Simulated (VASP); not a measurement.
Level of theory: SCAN meta-GGA, VASP's PBE PAW potentials (set 64) (plane waves; VASP).

A VASP calculation is set up with these files.

### KPOINTS
```
Automatic
0
gamma
  14 14 14
```

POSCAR:
```
Al
1.0
  0.0000000000   1.9721340000   2.0207880000
  2.0653990000   0.0000000000   2.0207880000
  2.0653990000   1.9721340000   0.0000000000
Al
1
direct
  0.0000000000   0.0000000000   0.0000000000
```

INCAR:
```
ALGO = Normal
EDIFF = 1E-6
ENCUT = 400
ISIF = 2
ISMEAR = 1
LASPH = .True.
LCHARG = .False.
LMIXTAU = .True.
LREAL = .False.
LWAVE = .False.
METAGGA = SCAN
NELM = 100
PREC = Accurate
SIGMA = 0.1
SYSTEM = Al
```

POTCAR, in this order: Al (PBE.64 set). Program: vasp_std.

Output

OSZICAR:
```
       N       E                     dE             d eps       ncg     rms          rms(c)
DAV:   1    -0.644231298567E+01   -0.64423E+01   -0.72716E+02  4905   0.253E+02
DAV:   2    -0.795684516240E+01   -0.15145E+01   -0.14133E+01  5725   0.266E+01
DAV:   3    -0.796846914545E+01   -0.11624E-01   -0.11617E-01  5425   0.261E+00
DAV:   4    -0.796850554507E+01   -0.36400E-04   -0.36398E-04  6005   0.145E-01
DAV:   5    -0.796850577255E+01   -0.22748E-06   -0.22752E-06  5565   0.926E-03    0.302E+00
DAV:   6    -0.799481920358E+01   -0.26313E-01   -0.15363E-01  5435   0.283E+00    0.202E+00
DAV:   7    -0.805178333234E+01   -0.56964E-01   -0.10948E-01  4795   0.245E+00    0.972E-01
DAV:   8    -0.779434208859E+01    0.25744E+00   -0.16133E-01  4315   0.323E+00    0.219E-01
DAV:   9    -0.774769627094E+01    0.46646E-01   -0.59716E-02  4400   0.282E+00    0.341E-01
DAV:  10    -0.791076183472E+01   -0.16307E+00   -0.78185E-01  4845   0.538E+00    0.174E-01
DAV:  11    -0.765890740335E+01    0.25185E+00   -0.13863E-01  4560   0.274E+00    0.303E-01
DAV:  12    -0.768136384209E+01   -0.22456E-01   -0.36500E-02  4370   0.277E+00    0.371E-01
DAV:  13    -0.771378137767E+01   -0.32418E-01   -0.37823E-02  4565   0.262E+00    0.529E-01
DAV:  14    -0.770885792037E+01    0.49235E-02   -0.14864E-03  4575   0.362E-01    0.505E-01
DAV:  15    -0.770119600114E+01    0.76619E-02   -0.35887E-03  4470   0.669E-01    0.534E-01
DAV:  16    -0.771592754851E+01   -0.14732E-01   -0.81732E-03  4495   0.735E-01    0.404E-01
DAV:  17    -0.771590196622E+01    0.25582E-04   -0.25191E-04  5055   0.204E-01    0.416E-01
DAV:  18    -0.771826967482E+01   -0.23677E-02   -0.29609E-04  4970   0.133E-01    0.398E-01
DAV:  19    -0.772816924803E+01   -0.98996E-02   -0.23323E-02  4410   0.173E+00    0.133E-01
DAV:  20    -0.773108957556E+01   -0.29203E-02   -0.61946E-03  5025   0.952E-01    0.571E-02
DAV:  21    -0.773146658424E+01   -0.37701E-03   -0.13658E-04  5005   0.112E-01    0.748E-02
DAV:  22    -0.773145146150E+01    0.15123E-04   -0.17095E-05  5120   0.485E-02    0.729E-02
DAV:  23    -0.772996648938E+01    0.14850E-02   -0.27034E-03  4290   0.541E-01    0.384E-02
DAV:  24    -0.773139567494E+01   -0.14292E-02   -0.50282E-03  4355   0.539E-01    0.493E-02
DAV:  25    -0.773160233311E+01   -0.20666E-03   -0.79763E-04  4455   0.221E-01    0.383E-02
DAV:  26    -0.773160183345E+01    0.49966E-06   -0.29398E-05  5525   0.600E-02    0.325E-02
DAV:  27    -0.773165626945E+01   -0.54436E-04   -0.13581E-05  4355   0.450E-02    0.365E-02
DAV:  28    -0.773164662837E+01    0.96411E-05   -0.65338E-04  4300   0.302E-01    0.448E-02
DAV:  29    -0.773176194154E+01   -0.11531E-03   -0.99754E-04  4285   0.340E-01    0.122E-01
DAV:  30    -0.773184841861E+01   -0.86477E-04   -0.16702E-04  4440   0.102E-01    0.134E-01
DAV:  31    -0.773177041346E+01    0.78005E-04   -0.25851E-04  4355   0.178E-01    0.113E-01
DAV:  32    -0.773181951171E+01   -0.49098E-04   -0.15249E-04  4300   0.134E-01    0.883E-02
DAV:  33    -0.773182006837E+01   -0.55666E-06   -0.13048E-04  4295   0.983E-02    0.660E-02
DAV:  34    -0.773177739203E+01    0.42676E-04   -0.50874E-05  4475   0.900E-02    0.510E-02
DAV:  35    -0.773177865981E+01   -0.12678E-05   -0.37870E-06  4970   0.263E-02    0.431E-02
DAV:  36    -0.773177897861E+01   -0.31880E-06   -0.91636E-06  4350   0.330E-02
   1 F= -.77317790E+01 E0= -.77317380E+01  d E =-.122875E-03
```

**OUTCAR**
```
------------------------ aborting loop because EDIFF is reached ----------------------------------------
  FORCE on cell =-STRESS in cart. coord.  units (eV):
  Direction    XX          YY          ZZ          XY          YZ          ZX
  --------------------------------------------------------------------------------------
  Total       -0.1924511     -0.1195228     -0.1951922      0.0000000     -0.0000000      0.0000000
  in kB      -18.7300924    -11.6324210    -18.9968659      0.0000000     -0.0000000      0.0000000
  external PRESSURE =     -16.4531264 kB  Pullay stress =       0.0000000 kB
  volume of cell :       16.46
      direct lattice vectors                 reciprocal lattice vectors
     0.000000000  1.972134000  2.020788000    -0.242083975  0.253532468  0.247428231
     2.065399000  0.000000000  2.020788000     0.242083975 -0.253532468  0.247428231
     2.065399000  1.972134000  0.000000000     0.242083975  0.253532468 -0.247428231
 POSITION                                       TOTAL-FORCE (eV/Angst)
 -----------------------------------------------------------------------------------
      0.00000      0.00000      0.00000         0.000000      0.000000      0.000000
 -----------------------------------------------------------------------------------
    total drift:                               -0.000000     -0.000000      0.000000
  FREE ENERGIE OF THE ION-ELECTRON SYSTEM (eV)
  ---------------------------------------------------
  free  energy   TOTEN  =        -7.7317789786 eV

  energy  without entropy=       -7.7316561031  energy(sigma->0) =       -7.73173802
```
(Selected blocks of OUTCAR.)

The crystal is fcc Al with its cell strained to face-centred orthorhombic (Fmmm). The cell was not relaxed at this level. The run is one of a series of settings (GGA removed, LMIXTAU = .TRUE., METAGGA = SCAN against the base run), some of them coarse on purpose.
